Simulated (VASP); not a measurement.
Input:

```
Sn
1.0
   -2.99930     2.82960     1.55230
    2.99930    -2.82960     1.55230
    2.99930     2.82960    -1.55230
Sn
2
Direct
  0.25000   0.75000   0.50000
  0.00000   0.00929   0.00929
```

These are PBE GGA, VASP's PBE PAW potentials (set 64) (plane waves; VASP) values and carry that method's errors. Numerical set-up: 400 eV cut-off, 12×12×12 Γ-centred mesh, first-order Methfessel-Paxton smearing of 0.10 eV, potentials Sn_d.

Task: Which forces act on the atoms, in eV/Å?

Result: 
```json
[
 {"atom": "Sn1", "Fx": "0.136", "Fy": "0.000", "Fz": "-0.166"},
 {"atom": "Sn2", "Fx": "-0.136", "Fy": "0.000", "Fz": "0.166"}
]
```

Task: Give the stress tensor in GPa (positive for a compressed cell).

Result: 
```
0.40  0.00  0.10
0.00  7.81  0.00
0.10  0.00  5.34
```
The pressure is its mean diagonal, 4.51 GPa.

The compound is Sn in the beta structure. The cell was not relaxed at this level.
